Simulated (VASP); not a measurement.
All values below come from LDA (Ceperley-Alder, Perdew-Zunger), VASP's LDA PAW potentials (set 64) (plane waves; VASP 6.6.1).

The input files of a VASP run:

File POSCAR:
```
Tl2Pd
1
    4.4442730000    -3.3992670000     0.0000000000
    4.4442730000     3.3992670000     0.0000000000
   -3.7512520000     0.0000000000     4.4463540000
Tl Pd
4 2
Direct
  0.5165720000   0.8262640000   0.1945150000
  0.4999730000   0.1756330000   0.8392660000
  0.1605460000   0.5018960000   0.3170480000
  0.8187870000   0.4956450000   0.6537020000
 -0.0007620000   0.9971910000   0.2399100000
  1.0048850000   0.0033710000   0.7555600000
```

KPOINTS:
```
Automatic mesh
0
Gamma
3 3 4
0 0 0
```

### INCAR
```
SYSTEM = Tl2Pd
PREC = Accurate
ENCUT = 300
EDIFF = 1E-6
NELM = 100
ALGO = Normal
LREAL = .FALSE.
LASPH = .TRUE.
ISMEAR = 0
SIGMA = 0.136
LMAXMIX = 4
LWAVE = .FALSE.
LCHARG = .FALSE.
ISIF = 2
```

POTCAR, in this order: Tl_d Pd (LDA.64 set). Program: vasp_std.

At this cut-off the stress carries a Pulay error, which pulls relaxed volumes low. Unless said otherwise, spin-orbit coupling is left out, though it shifts the bands of the heavy elements here.

What does the run give for the energy per atom (σ→0), pressure, largest force, band gap (on the k-mesh)?

The energy per atom (σ→0) comes out as -4.295 eV/atom, the band gap (on the k-mesh) comes out as none (metal, semimetal or under 0.01 eV) and the pressure is -5.57 GPa. The largest force comes out as 0.485 eV/Å.

File OSZICAR:
```
...
DAV:   7    -0.258026726458E+02    0.10510E+00   -0.58075E-01  1759   0.425E+00    0.210E+00
DAV:   8    -0.257863365118E+02    0.16336E-01   -0.10402E-01  1807   0.169E+00    0.941E-01
DAV:   9    -0.257820617257E+02    0.42748E-02   -0.17786E-02  1749   0.848E-01    0.820E-02
DAV:  10    -0.257820619494E+02   -0.22371E-06   -0.60968E-04  1721   0.161E-01    0.486E-02
DAV:  11    -0.257820390899E+02    0.22860E-04   -0.10353E-04  1719   0.806E-02    0.200E-02
DAV:  12    -0.257820375813E+02    0.15085E-05   -0.18656E-05  1573   0.221E-02    0.442E-03
DAV:  13    -0.257820373196E+02    0.26174E-06   -0.13662E-06   897   0.803E-03
   1 F= -.25782037E+02 E0= -.25771187E+02  d E =-.217009E-01
```

The structure comes from a computed database's Tl2Pd entry (C2/c), with the atoms then moved at random off their sites, so the energy and forces are those of a distorted crystal; how the undistorted phase stands against others isn't given here. The cell was not relaxed at this level. The k-mesh is coarse (spacing up to 0.44 per Å, 2π included), so the numbers may not be converged in it.
